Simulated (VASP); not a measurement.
Method: optB86b-vdW, VASP's PBE PAW potentials (set 64) (plane waves; VASP 6.6.1).

Input for VASP

File KPOINTS:
```
Automatic mesh
0
Gamma
14 14 14
0 0 0
```

### INCAR
```
! general
SYSTEM   = ZrN
PREC     = Accurate
ENCUT    = 520   ! plane-wave cut-off (eV)
LREAL    = .False.   ! projection in real space or not
LASPH    = .True.

! electronic loop
EDIFF    = 1E-7   ! SCF stop (eV)
NELM     = 100   ! most electronic steps
ALGO     = Normal   ! blocked Davidson
LMAXMIX  = 4

! smearing
ISMEAR   = 1   ! Methfessel-Paxton
SIGMA    = 0.1

! functional
GGA      = MK
LUSE_VDW = .True.
AGGAC    = 0.0
PARAM1   = 0.1234
PARAM2   = 1.0

! ions
ISIF     = 2   ! forces and stress, cell fixed

! output
LWAVE    = .False.
LCHARG   = .False.
```

**POSCAR**
```
ZrN
1.0
  0.0000000000   2.3340117629   2.3340117629
  2.3340117629   0.0000000000   2.3340117629
  2.3340117629   2.3340117629   0.0000000000
Zr N
1 1
Cartesian
  0.0000000000   0.0000000000   0.0000000000
  2.3340117629   2.3340117629   2.3340117629
```

POTCAR, in this order: Zr_sv N (PBE.64 set). Program: vasp_std.

Task: Estimate the energy per atom (σ→0), pressure, band gap (on the k-mesh).

Result: 
The energy per atom (σ→0) is -8.392 eV/atom. The band gap (on the k-mesh) is none (metal, semimetal or under 0.01 eV) and the pressure comes out as -13.26 GPa.

File OSZICAR:
```
...
DAV:   7    -0.168116920985E+02    0.10222E+00   -0.13223E+00  3212   0.900E+00    0.566E+00
DAV:   8    -0.167906329459E+02    0.21059E-01   -0.24886E-01  2924   0.448E+00    0.100E+00
DAV:   9    -0.167840956968E+02    0.65372E-02   -0.61953E-02  3276   0.161E+00    0.448E-01
DAV:  10    -0.167836967255E+02    0.39897E-03   -0.47249E-03  2908   0.757E-01    0.207E-01
DAV:  11    -0.167836736774E+02    0.23048E-04   -0.39614E-04  2916   0.222E-01    0.361E-02
DAV:  12    -0.167836712249E+02    0.24525E-05   -0.90991E-06  3472   0.296E-02    0.544E-03
DAV:  13    -0.167836712325E+02   -0.76896E-08   -0.63626E-07  3048   0.742E-03
   1 F= -.16783671E+02 E0= -.16783292E+02  d E =-.113902E-02
```

The compound is ZrN in the rock salt structure. This cell is one point of a volume scan, at 1.06 of the reference volume. The electron count is odd and the run is not spin-polarised, which forces a metal.
